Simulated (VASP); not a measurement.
These are PBEsol GGA, VASP's PBE PAW potentials (set 64) (plane waves; VASP) values and carry that method's errors.

VASP input:

### KPOINTS
```
Automatic mesh
0
Gamma
11 11 11
0 0 0
```

### INCAR
```
! general
SYSTEM  = Sb
PREC    = Accurate
ENCUT   = 500
LREAL   = .False.
LASPH   = .True.

! electronic loop
EDIFF   = 1E-6
NELM    = 100
ALGO    = Normal
LMAXMIX = 4

! smearing
ISMEAR  = 1
SIGMA   = 0.1

! functional
GGA     = PS

! ions
IBRION  = 2
NSW     = 40
ISIF    = 3
EDIFFG  = -0.02
PSTRESS = 100

! output
LWAVE   = .False.
LCHARG  = .False.
```

POSCAR:
```
Sb
1.0
  3.7242244911  -2.1159328988  -0.0534475684
  3.7242244911   2.1159328988  -0.0534475684
  2.5719763899   0.0000000000   3.4256110848
Sb
2
Cartesian
  2.4183045077  -0.0000000000   0.8009306433
  7.6021208644  -0.0000000000   2.5177853047
```

POTCAR, in this order: Sb (PBE.64 set). Program: vasp_std.

Output of the run:

### OSZICAR
```
...
DAV:   4    -0.906221969465E+01   -0.13859E-01   -0.13852E-01  3376   0.300E+00
DAV:   5    -0.906231210728E+01   -0.92413E-04   -0.92410E-04  3090   0.249E-01    0.320E+00
DAV:   6    -0.905373167352E+01    0.85804E-02   -0.14899E-03  3023   0.289E-01    0.194E+00
DAV:   7    -0.904855545343E+01    0.51762E-02   -0.36872E-03  2871   0.452E-01    0.561E-02
DAV:   8    -0.904857750290E+01   -0.22049E-04   -0.65932E-05  3100   0.681E-02    0.132E-02
DAV:   9    -0.904858128884E+01   -0.37859E-05   -0.66178E-06  3053   0.203E-02    0.396E-03
DAV:  10    -0.904858124204E+01    0.46800E-07   -0.76139E-07  1595   0.585E-03
   1 F= -.56425412E+01 E0= -.56426334E+01  d E =-.564254E+01
       N       E                     dE             d eps       ncg     rms          rms(c)
DAV:   1    -0.880433815460E+01    0.24424E+00   -0.61126E+00  2853   0.144E+01    0.235E+00
DAV:   2    -0.867226817292E+01    0.13207E+00   -0.11450E-01  2831   0.253E+00    0.129E+00
DAV:   3    -0.860232030091E+01    0.69948E-01   -0.12886E-01  2765   0.197E+00    0.401E-01
DAV:   4    -0.860218559018E+01    0.13471E-03   -0.14832E-03  3018   0.354E-01    0.312E-01
DAV:   5    -0.860186574196E+01    0.31985E-03   -0.25318E-04  3077   0.112E-01    0.223E-02
DAV:   6    -0.860186623781E+01   -0.49585E-06   -0.15392E-05  2861   0.317E-02    0.582E-03
DAV:   7    -0.860186599672E+01    0.24109E-06   -0.10231E-06  1521   0.766E-03
   2 F= -.56004293E+01 E0= -.56006437E+01  d E =0.421120E-01
       N       E                     dE             d eps       ncg     rms          rms(c)
DAV:   1    -0.898165655778E+01   -0.37979E+00   -0.18714E+00  2855   0.766E+00    0.128E+00
DAV:   2    -0.893953313601E+01    0.42123E-01   -0.38656E-02  2879   0.153E+00    0.727E-01
DAV:   3    -0.891739355292E+01    0.22140E-01   -0.42832E-02  2810   0.112E+00    0.196E-01
DAV:   4    -0.891734578381E+01    0.47769E-04   -0.44428E-04  2847   0.190E-01    0.149E-01
DAV:   5    -0.891725160998E+01    0.94174E-04   -0.80237E-05  3031   0.629E-02    0.510E-03
DAV:   6    -0.891725208429E+01   -0.47430E-06   -0.68111E-06  2843   0.200E-02
   3 F= -.56899345E+01 E0= -.56899202E+01  d E =-.473932E-01
       N       E                     dE             d eps       ncg     rms          rms(c)
DAV:   1    -0.891376616811E+01    0.34854E-02   -0.44672E-04  2812   0.119E-01    0.191E-02
DAV:   2    -0.891375651275E+01    0.96554E-05   -0.90060E-06  2815   0.229E-02    0.107E-02
DAV:   3    -0.891375223034E+01    0.42824E-05   -0.10278E-05  2788   0.174E-02    0.317E-03
DAV:   4    -0.891375220906E+01    0.21274E-07   -0.96329E-08  1325   0.298E-03
   4 F= -.56899438E+01 E0= -.56899339E+01  d E =-.474025E-01
       N       E                     dE             d eps       ncg     rms          rms(c)
DAV:   1    -0.890795576738E+01    0.57965E-02   -0.99532E-02  2913   0.199E+00    0.840E-02
DAV:   2    -0.890805502072E+01   -0.99253E-04   -0.28060E-03  2901   0.439E-01    0.532E-02
DAV:   3    -0.890796112860E+01    0.93892E-04   -0.17076E-04  3028   0.848E-02    0.125E-02
DAV:   4    -0.890795774897E+01    0.33796E-05   -0.95169E-06  3201   0.208E-02    0.118E-02
DAV:   5    -0.890795728980E+01    0.45917E-06   -0.46714E-07  1439   0.529E-03
   5 F= -.56948818E+01 E0= -.56949781E+01  d E =-.493808E-02
       N       E                     dE             d eps       ncg     rms          rms(c)
DAV:   1    -0.888440441789E+01    0.23553E-01   -0.91181E-01  2961   0.600E+00    0.253E-01
DAV:   2    -0.888533829347E+01   -0.93388E-03   -0.25427E-02  2908   0.132E+00    0.160E-01
DAV:   3    -0.888449463277E+01    0.84366E-03   -0.16568E-03  2954   0.263E-01    0.392E-02
DAV:   4    -0.888448294203E+01    0.11691E-04   -0.45454E-05  3414   0.531E-02    0.359E-02
DAV:   5    -0.888448043821E+01    0.25038E-05   -0.40846E-06  2891   0.145E-02    0.763E-03
DAV:   6    -0.888448042780E+01    0.10411E-07   -0.22256E-07  1443   0.407E-03
   6 F= -.57034785E+01 E0= -.57036763E+01  d E =-.135347E-01
       N       E                     dE             d eps       ncg     rms          rms(c)
DAV:   1    -0.881425771849E+01    0.70223E-01   -0.37891E+00  3013   0.120E+01    0.566E-01
DAV:   2    -0.881984431642E+01   -0.55866E-02   -0.10765E-01  2965   0.269E+00    0.315E-01
DAV:   3    -0.881728033818E+01    0.25640E-02   -0.43217E-03  2953   0.459E-01    0.779E-02
DAV:   4    -0.881721174278E+01    0.68595E-04   -0.14481E-04  3364   0.931E-02    0.586E-02
DAV:   5    -0.881720684209E+01    0.49007E-05   -0.68830E-06  2878   0.216E-02    0.104E-02
DAV:   6    -0.881720674916E+01    0.92926E-07   -0.19135E-07  1567   0.404E-03
   7 F= -.56997887E+01 E0= -.56996997E+01  d E =-.984497E-02
       N       E                     dE             d eps       ncg     rms          rms(c)
DAV:   1    -0.886331268660E+01   -0.46106E-01   -0.16253E+00  3021   0.784E+00    0.343E-01
DAV:   2    -0.886614884959E+01   -0.28362E-02   -0.50661E-02  2903   0.181E+00    0.251E-01
DAV:   3    -0.886515309658E+01    0.99575E-03   -0.15521E-03  3188   0.291E-01    0.652E-02
DAV:   4    -0.886505116416E+01    0.10193E-03   -0.16432E-04  2962   0.822E-02    0.281E-02
DAV:   5    -0.886504972041E+01    0.14437E-05   -0.60459E-06  2853   0.200E-02    0.225E-03
DAV:   6    -0.886504983641E+01   -0.11600E-06   -0.36434E-07  1501   0.474E-03
   8 F= -.57052583E+01 E0= -.57053024E+01  d E =-.153146E-01
       N       E                     dE             d eps       ncg     rms          rms(c)
DAV:   1    -0.894654463216E+01   -0.81495E-01   -0.32429E-01  2783   0.336E+00    0.431E-01
DAV:   2    -0.894216654342E+01    0.43781E-02   -0.74155E-03  2947   0.684E-01    0.250E-01
DAV:   3    -0.893955656180E+01    0.26100E-02   -0.47571E-03  2698   0.383E-01    0.668E-02
DAV:   4    -0.893955350774E+01    0.30541E-05   -0.51407E-05  3073   0.650E-02    0.461E-02
DAV:   5    -0.893954615051E+01    0.73572E-05   -0.50540E-06  2844   0.175E-02    0.662E-03
DAV:   6    -0.893954596552E+01    0.18499E-06   -0.31552E-07  1416   0.468E-03
   9 F= -.56999948E+01 E0= -.57000370E+01  d E =0.526345E-02
       N       E                     dE             d eps       ncg     rms          rms(c)
DAV:   1    -0.889079930569E+01    0.48747E-01   -0.17923E-01  2780   0.252E+00    0.320E-01
DAV:   2    -0.888843770143E+01    0.23616E-02   -0.39572E-03  3001   0.498E-01    0.184E-01
DAV:   3    -0.888705531360E+01    0.13824E-02   -0.25244E-03  2728   0.279E-01    0.503E-02
DAV:   4    -0.888705314025E+01    0.21734E-05   -0.26625E-05  3109   0.471E-02    0.353E-02
DAV:   5    -0.888704839209E+01    0.47482E-05   -0.23775E-06  2613   0.124E-02    0.643E-03
DAV:   6    -0.888704830975E+01    0.82345E-07   -0.13813E-07  1363   0.331E-03
  10 F= -.57060983E+01 E0= -.57061371E+01  d E =-.840001E-03
       N       E                     dE             d eps       ncg     rms          rms(c)
DAV:   1    -0.888596858268E+01    0.10798E-02   -0.76790E-03  3036   0.540E-01    0.218E-02
DAV:   2    -0.888598519192E+01   -0.16609E-04   -0.21945E-04  2913   0.124E-01    0.128E-02
DAV:   3    -0.888598320757E+01    0.19844E-05   -0.43202E-06  3320   0.171E-02    0.325E-03
DAV:   4    -0.888598314800E+01    0.59569E-07   -0.18013E-07  1490   0.341E-03
  11 F= -.57062522E+01 E0= -.57062662E+01  d E =-.153925E-03
       N       E                     dE             d eps       ncg     rms          rms(c)
DAV:   1    -0.888243518460E+01    0.35480E-02   -0.69269E-02  3043   0.162E+00    0.659E-02
DAV:   2    -0.888258642500E+01   -0.15124E-03   -0.19758E-03  2910   0.373E-01    0.382E-02
DAV:   3    -0.888256894575E+01    0.17479E-04   -0.36723E-05  3387   0.506E-02    0.982E-03
DAV:   4    -0.888256828231E+01    0.66344E-06   -0.16396E-06  2318   0.100E-02
  12 F= -.57065064E+01 E0= -.57064451E+01  d E =-.408066E-03
```

### OUTCAR
```
------------------------ aborting loop because EDIFF is reached ----------------------------------------
  FORCE on cell =-STRESS in cart. coord.  units (eV):
  Direction    XX          YY          ZZ          XY          YZ          ZX
  --------------------------------------------------------------------------------------
  Total        3.1867214      3.1762790      3.1774303      0.0000000      0.0000000      0.0034525
  in kB      100.3356204    100.0068347    100.0430830      0.0000000      0.0000000      0.1087044
  external PRESSURE =       0.1285127 kB  Pullay stress =     100.0000000 kB
  volume of cell :       50.89
      direct lattice vectors                 reciprocal lattice vectors
     3.614178562 -2.075401157 -0.065245849     0.136515091 -0.240917279 -0.101310413
     3.614178562  2.075401157 -0.065245849     0.136515091  0.240917279 -0.101310413
     2.483999900  0.000000000  3.347172934     0.005322129  0.000000000  0.294809934
 POSITION                                       TOTAL-FORCE (eV/Angst)
 -----------------------------------------------------------------------------------
      2.41883      0.00000      0.80111         0.007803      0.000000      0.002584
      7.29352      0.00000      2.41558        -0.007803     -0.000000     -0.002584
 -----------------------------------------------------------------------------------
    total drift:                               -0.000000     -0.000000      0.000000
  FREE ENERGIE OF THE ION-ELECTRON SYSTEM (eV)
  ---------------------------------------------------
  free  energy   TOTEN  =        -8.8825682823 eV

  energy  without entropy=       -8.8823843726  energy(sigma->0) =       -8.88250698
  enthalpy is  TOTEN    =        -5.7065063721 eV   P V=        3.1760619102

 reached required accuracy - stopping structural energy minimisation
```
(Selected blocks of OUTCAR.)

### CONTCAR
```
Sb
   1.00000000000000
     3.6141785624195304   -2.0754011565556247   -0.0652458486614965
     3.6141785624195304    2.0754011565556247   -0.0652458486614967
     2.4839999004177984    0.0000000000000002    3.3471729336309570
  Sb
     2
Direct
     0.2490470902070160    0.2490470902070160    0.2490470894836963
     0.7509529097929840    0.7509529097929840    0.7509529105163038
```

Energy and stress use the plane-wave basis of the starting cell.

The run starts from Sb in the A7 structure and relaxes it under an external pressure of 10 GPa. It ends almost simple cubic: the internal coordinate is 0.249, against 0.25 in the cubic structure, and the remaining forces still push the atoms that way. The small distortion left is thus not resolved at this force threshold. Real antimony takes a host–guest structure at this pressure, which this cell can't show. Symmetry was kept, so distortions that lower it aren't found.
